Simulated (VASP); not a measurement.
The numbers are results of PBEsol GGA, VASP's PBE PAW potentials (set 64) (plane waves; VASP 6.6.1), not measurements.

Input for VASP

KPOINTS:
```
Automatic mesh
0
Gamma
7 7 2
0 0 0
```

POSCAR:
```
HgI2
1
    2.3360877646    -3.6837837402     0.0000000000
    2.3360877646     3.6837837402     0.0000000000
    0.0000000000     0.0000000000    13.4040158210
Hg I
2 4
Direct
  0.6545186224   0.3454813776   0.0015404114
  0.3454813776   0.6545186224   0.5015404114
  0.6153398111   0.3846601889   0.6343888695
  0.3846601889   0.6153398111   0.1343888695
  0.0779254038   0.9220745962   0.3673607190
  0.9220745962   0.0779254038   0.8673607190
```

### INCAR
```
! general
SYSTEM   = HgI2
PREC     = Accurate
ENCUT    = 400
LREAL    = .False.
LASPH    = .True.

! electronic loop
EDIFF    = 1E-8
NELM     = 100
ALGO     = Normal
LMAXMIX  = 6

! smearing
ISMEAR   = 0
SIGMA    = 0.01

! functional
GGA      = PS

! ions
IBRION   = 8
NSW      = 1

! output
LWAVE    = .False.
LCHARG   = .False.

! other
LEPSILON = .True.
```

POTCAR, in this order: Hg I (PBE.64 set). Program: vasp_std.

The run wrote:

File OSZICAR:
```
...
RMM:   9    -0.395241041351E+00   -0.40219E-06   -0.10444E-07  3197   0.472E-04    0.115E-04
RMM:  10    -0.395241339153E+00   -0.29780E-06   -0.24321E-08  3163   0.131E-04    0.254E-05
RMM:  11    -0.395241464856E+00   -0.12570E-06    0.15607E-08  3258   0.551E-05    0.107E-05
RMM:  12    -0.395241440529E+00    0.24326E-07    0.94738E-09  3286   0.168E-05    0.557E-06
RMM:  13    -0.395241439546E+00    0.98327E-09    0.50055E-09  2927   0.131E-05    0.934E-07
 Linear response progress:
  Degree of freedom:   4/  9
       N       E                     dE             d eps       ncg     rms          rms(c)
RMM:   1    -0.819310976402E-01   -0.81931E-01    0.41077E-02  7236   0.926E-01
RMM:   2    -0.812157928133E-01    0.71530E-03   -0.16268E-03  4711   0.199E-01    0.585E-02
RMM:   3    -0.812435827864E-01   -0.27790E-04   -0.59784E-05  4900   0.362E-02    0.330E-02
RMM:   4    -0.812714316359E-01   -0.27849E-04   -0.99211E-06  5072   0.143E-02    0.104E-02
RMM:   5    -0.812921201815E-01   -0.20689E-04   -0.11866E-06  5125   0.536E-03    0.249E-03
RMM:   6    -0.812955721656E-01   -0.34520E-05   -0.67792E-08  5093   0.141E-03    0.454E-04
RMM:   7    -0.812958372531E-01   -0.26509E-06   -0.27605E-08  5174   0.403E-04    0.126E-04
RMM:   8    -0.812954649266E-01    0.37233E-06   -0.11080E-09  4849   0.187E-04    0.364E-05
RMM:   9    -0.812955272773E-01   -0.62351E-07   -0.28430E-08  5219   0.469E-05    0.151E-05
RMM:  10    -0.812956002262E-01   -0.72949E-07   -0.51400E-08  4903   0.291E-05    0.411E-06
RMM:  11    -0.812956092050E-01   -0.89788E-08    0.21802E-09  4833   0.873E-06    0.166E-06
 Linear response progress:
  Degree of freedom:   5/  9
       N       E                     dE             d eps       ncg     rms          rms(c)
RMM:   1    -0.784906107434E-01   -0.78491E-01    0.60813E-02  4822   0.974E-01
RMM:   2    -0.785026479576E-01   -0.12037E-04   -0.22652E-03  2996   0.230E-01    0.117E-01
RMM:   3    -0.785981540558E-01   -0.95506E-04   -0.15275E-04  3108   0.563E-02    0.747E-02
RMM:   4    -0.786962717370E-01   -0.98118E-04   -0.38332E-05  3231   0.269E-02    0.116E-02
RMM:   5    -0.786895409148E-01    0.67308E-05    0.30848E-06  3270   0.637E-03    0.420E-03
RMM:   6    -0.786790009005E-01    0.10540E-04    0.54387E-06  3303   0.233E-03    0.127E-03
RMM:   7    -0.786791584286E-01   -0.15753E-06    0.91035E-07  3309   0.674E-04    0.478E-04
RMM:   8    -0.786801256530E-01   -0.96722E-06   -0.41342E-07  3282   0.272E-04    0.186E-04
RMM:   9    -0.786801318778E-01   -0.62249E-08    0.63705E-08  3183   0.134E-04    0.465E-05
 Linear response progress:
  Degree of freedom:   6/  9
       N       E                     dE             d eps       ncg     rms          rms(c)
RMM:   1    -0.106270999110E+00   -0.10627E+00    0.58950E-02  4989   0.970E-01
RMM:   2    -0.105442471188E+00    0.82853E-03   -0.20781E-03  3016   0.230E-01    0.144E-01
RMM:   3    -0.105440336102E+00    0.21351E-05   -0.17662E-04  3183   0.542E-02    0.904E-02
RMM:   4    -0.105424975655E+00    0.15360E-04   -0.23082E-05  3276   0.246E-02    0.178E-02
RMM:   5    -0.105417409977E+00    0.75657E-05   -0.45301E-06  3283   0.671E-03    0.616E-03
RMM:   6    -0.105414455894E+00    0.29541E-05   -0.71995E-06  3306   0.249E-03    0.281E-03
RMM:   7    -0.105415468367E+00   -0.10125E-05   -0.25302E-06  3260   0.121E-03    0.620E-04
RMM:   8    -0.105416389945E+00   -0.92158E-06    0.70367E-07  3322   0.366E-04    0.316E-04
RMM:   9    -0.105417316494E+00   -0.92655E-06    0.45706E-07  3066   0.296E-04    0.800E-05
RMM:  10    -0.105417514596E+00   -0.19810E-06   -0.22815E-07  3365   0.939E-05    0.290E-05
RMM:  11    -0.105417555782E+00   -0.41186E-07   -0.13115E-07  3297   0.334E-05    0.137E-05
RMM:  12    -0.105417563818E+00   -0.80357E-08   -0.52962E-08  3251   0.142E-05    0.332E-06
 Linear response progress:
  Degree of freedom:   7/  9
       N       E                     dE             d eps       ncg     rms          rms(c)
RMM:   1    -0.819822962683E-01   -0.81982E-01    0.40449E-02  7232   0.921E-01
RMM:   2    -0.812765560701E-01    0.70574E-03   -0.16226E-03  4706   0.199E-01    0.580E-02
RMM:   3    -0.813068211903E-01   -0.30265E-04   -0.62283E-05  4897   0.358E-02    0.322E-02
RMM:   4    -0.813340037745E-01   -0.27183E-04   -0.96786E-06  5065   0.141E-02    0.104E-02
RMM:   5    -0.813546929223E-01   -0.20689E-04   -0.11427E-06  5125   0.548E-03    0.239E-03
RMM:   6    -0.813576948740E-01   -0.30020E-05   -0.18203E-07  5074   0.144E-03    0.432E-04
RMM:   7    -0.813580282905E-01   -0.33342E-06   -0.15573E-08  5156   0.417E-04    0.132E-04
RMM:   8    -0.813577720818E-01    0.25621E-06   -0.66424E-09  4742   0.208E-04    0.402E-05
RMM:   9    -0.813578512590E-01   -0.79177E-07   -0.28339E-08  5238   0.497E-05    0.156E-05
RMM:  10    -0.813579514120E-01   -0.10015E-06   -0.39114E-08  4893   0.314E-05    0.441E-06
RMM:  11    -0.813579581895E-01   -0.67774E-08    0.15306E-08  4918   0.904E-06    0.199E-06
 Linear response progress:
  Degree of freedom:   8/  9
       N       E                     dE             d eps       ncg     rms          rms(c)
RMM:   1    -0.785627467467E-01   -0.78563E-01    0.60203E-02  4820   0.971E-01
RMM:   2    -0.786204064006E-01   -0.57660E-04   -0.21831E-03  2992   0.229E-01    0.118E-01
RMM:   3    -0.787256951868E-01   -0.10529E-03   -0.15213E-04  3108   0.556E-02    0.749E-02
RMM:   4    -0.788297308483E-01   -0.10404E-03   -0.44188E-05  3228   0.265E-02    0.121E-02
RMM:   5    -0.788249423282E-01    0.47885E-05   -0.44274E-06  3281   0.612E-03    0.454E-03
RMM:   6    -0.788140567860E-01    0.10886E-04   -0.44375E-06  3302   0.238E-03    0.132E-03
RMM:   7    -0.788133471301E-01    0.70966E-06   -0.77170E-07  3301   0.687E-04    0.461E-04
RMM:   8    -0.788140792639E-01   -0.73213E-06    0.30150E-07  3232   0.302E-04    0.184E-04
RMM:   9    -0.788141726858E-01   -0.93422E-07    0.77327E-09  3138   0.141E-04    0.482E-05
RMM:  10    -0.788140350777E-01    0.13761E-06   -0.66331E-08  3274   0.565E-05    0.189E-05
RMM:  11    -0.788140494867E-01   -0.14409E-07   -0.80834E-08  3163   0.324E-05    0.106E-05
RMM:  12    -0.788140361036E-01    0.13383E-07    0.55246E-10  3151   0.915E-06    0.269E-06
RMM:  13    -0.788140355690E-01    0.53459E-09   -0.26424E-08  2770   0.583E-06    0.162E-06
 Linear response progress:
  Degree of freedom:   9/  9
       N       E                     dE             d eps       ncg     rms          rms(c)
RMM:   1    -0.106235851734E+00   -0.10624E+00    0.59473E-02  5001   0.970E-01
RMM:   2    -0.105530033234E+00    0.70582E-03   -0.23239E-03  3019   0.228E-01    0.147E-01
RMM:   3    -0.105504236426E+00    0.25797E-04   -0.17536E-04  3197   0.540E-02    0.913E-02
RMM:   4    -0.105492975934E+00    0.11260E-04   -0.50190E-05  3276   0.243E-02    0.178E-02
RMM:   5    -0.105475015584E+00    0.17960E-04    0.38745E-06  3288   0.653E-03    0.622E-03
RMM:   6    -0.105466415836E+00    0.85997E-05    0.34318E-06  3301   0.238E-03    0.260E-03
RMM:   7    -0.105465136973E+00    0.12789E-05    0.34533E-07  3287   0.948E-04    0.607E-04
RMM:   8    -0.105465955736E+00   -0.81876E-06   -0.39286E-07  3273   0.340E-04    0.261E-04
RMM:   9    -0.105466276111E+00   -0.32037E-06   -0.14291E-07  3128   0.218E-04    0.638E-05
RMM:  10    -0.105466277455E+00   -0.13439E-08    0.81315E-10  3309   0.898E-05    0.230E-05
 Linear response finished
```

File OUTCAR:
```
------------------------ aborting loop because EDIFF is reached ----------------------------------------

 HEAD OF MICROSCOPIC STATIC DIELECTRIC TENSOR (INDEPENDENT PARTICLE, excluding Hartree and local field effects)
 ------------------------------------------------------
           5.393329     0.000000     0.000000
           0.000000     7.599087     0.000000
           0.000000     0.000000     7.721787
 ------------------------------------------------------

 MACROSCOPIC STATIC DIELECTRIC TENSOR (including local field effects in DFT)
 ------------------------------------------------------
           4.943104     0.000000     0.000000
           0.000000     6.586464     0.000000
           0.000000     0.000000     6.402485
 ------------------------------------------------------

 PIEZOELECTRIC TENSOR (including local field effects)  for field in x, y, z        (e  Angst)
          XX          YY          ZZ          XY          YZ          ZX
  --------------------------------------------------------------------------------
  x     0.00000     0.00000     0.00000     0.00000     0.00000     0.13073
  y     0.00000     0.00000     0.00000     0.00000    -0.80795     0.00000
  z     0.87221    -0.30159    -0.70107     0.00000     0.00000     0.00000

 PIEZOELECTRIC TENSOR (including local field effects)  for field in x, y, z        (C/m^2)
          XX          YY          ZZ          XY          YZ          ZX
  --------------------------------------------------------------------------------
  x     0.00000     0.00000     0.00000     0.00000     0.00000     0.00908
  y     0.00000     0.00000     0.00000     0.00000    -0.05611     0.00000
  z     0.06057    -0.02094    -0.04869     0.00000     0.00000     0.00000

 BORN EFFECTIVE CHARGES (including local field effects) (in |e|, cummulative output)
 ---------------------------------------------------------------------------------
 ion    1
    1     2.03435     0.00000     0.00000
    2     0.00000     2.67492    -0.35722
    3     0.00000     0.37055     1.62176
 ion    2
    1     2.03435     0.00000     0.00000
    2     0.00000     2.67492     0.35722
    3     0.00000    -0.37055     1.62176
 ion    3
    1    -1.16444     0.00000     0.00000
    2     0.00000    -1.21261    -0.47505
    3     0.00000    -0.08489    -0.55909
 ion    4
    1    -1.16444     0.00000     0.00000
    2     0.00000    -1.21261     0.47505
    3     0.00000     0.08489    -0.55909
 ion    5
    1    -0.86991     0.00000     0.00000
    2     0.00000    -1.46232    -0.36748
    3     0.00000    -0.02744    -1.06267
 ion    6
    1    -0.86991     0.00000     0.00000
    2     0.00000    -1.46232     0.36748
    3     0.00000     0.02744    -1.06267

   1 f  =    5.636493 THz    35.415131 2PiTHz  188.013177 cm-1    23.310652 meV
             X         Y         Z           dx          dy          dz
      2.336088 -1.138426  0.020648     0.000000    0.356819    0.386341
      2.336088  1.138426  6.722656     0.000000    0.356819   -0.386341
      2.336088 -0.849774  8.503358    -0.000000   -0.224322    0.245267
      2.336088  0.849774  1.801351    -0.000000   -0.224322   -0.245267
      2.336088  3.109663  4.924109     0.000000   -0.224331    0.250240
      2.336088 -3.109663 11.626117     0.000000   -0.224331   -0.250240

   2 f  =    5.550638 THz    34.875688 2PiTHz  185.149357 cm-1    22.955584 meV
             X         Y         Z           dx          dy          dz
      2.336088 -1.138426  0.020648    -0.000000   -0.363765   -0.377957
      2.336088  1.138426  6.722656    -0.000000    0.363765   -0.377957
      2.336088 -0.849774  8.503358     0.000000   -0.238732    0.240133
      2.336088  0.849774  1.801351     0.000000    0.238732    0.240133
      2.336088  3.109663  4.924109     0.000000   -0.234221    0.235175
      2.336088 -3.109663 11.626117    -0.000000    0.234221    0.235175

   3 f  =    3.769430 THz    23.684030 2PiTHz  125.734666 cm-1    15.589105 meV
             X         Y         Z           dx          dy          dz
      2.336088 -1.138426  0.020648    -0.000000    0.002299    0.000890
      2.336088  1.138426  6.722656    -0.000000   -0.002299    0.000890
      2.336088 -0.849774  8.503358    -0.000000   -0.272666    0.415881
      2.336088  0.849774  1.801351     0.000000    0.272666    0.415881
      2.336088  3.109663  4.924109     0.000000    0.280331   -0.417259
      2.336088 -3.109663 11.626117    -0.000000   -0.280331   -0.417259

   4 f  =    3.768972 THz    23.681151 2PiTHz  125.719379 cm-1    15.587209 meV
             X         Y         Z           dx          dy          dz
      2.336088 -1.138426  0.020648    -0.000000   -0.005954    0.002635
      2.336088  1.138426  6.722656    -0.000000   -0.005954   -0.002635
      2.336088 -0.849774  8.503358     0.000000    0.297562   -0.402946
      2.336088  0.849774  1.801351     0.000000    0.297562    0.402946
      2.336088  3.109663  4.924109    -0.000000   -0.289931    0.406189
      2.336088 -3.109663 11.626117    -0.000000   -0.289931   -0.406189

   5 f  =    1.490615 THz     9.365812 2PiTHz   49.721572 cm-1     6.164686 meV
             X         Y         Z           dx          dy          dz
      2.336088 -1.138426  0.020648    -0.000000    0.075466   -0.082813
      2.336088  1.138426  6.722656    -0.000000    0.075466    0.082813
      2.336088 -0.849774  8.503358     0.000000   -0.442273   -0.323474
      2.336088  0.849774  1.801351     0.000000   -0.442273    0.323474
      2.336088  3.109663  4.924109    -0.000000    0.349905    0.254504
      2.336088 -3.109663 11.626117    -0.000000    0.349905   -0.254504

   6 f  =    1.435551 THz     9.019833 2PiTHz   47.884829 cm-1     5.936959 meV
             X         Y         Z           dx          dy          dz
      2.336088 -1.138426  0.020648    -0.000000    0.238449   -0.354912
      2.336088  1.138426  6.722656    -0.000000   -0.238449   -0.354912
      2.336088 -0.849774  8.503358     0.000000    0.369356    0.250414
      2.336088  0.849774  1.801351     0.000000   -0.369356    0.250414
      2.336088  3.109663  4.924109    -0.000000    0.281066    0.197613
      2.336088 -3.109663 11.626117    -0.000000   -0.281066    0.197613
...
```
(Selected blocks of OUTCAR.)

The dielectric response may not be converged in the k-mesh; for small gaps it tends to come out too large. Without a dispersion term in the relaxation, distances and binding between the weakly bound layers, chains or molecules are unreliable, and so is what depends on them.

The structure comes from a computed database's HgI2 entry (Cmc2_1); how it stands against other phases isn't given here. It was relaxed first, which changed the volume by -11 %.
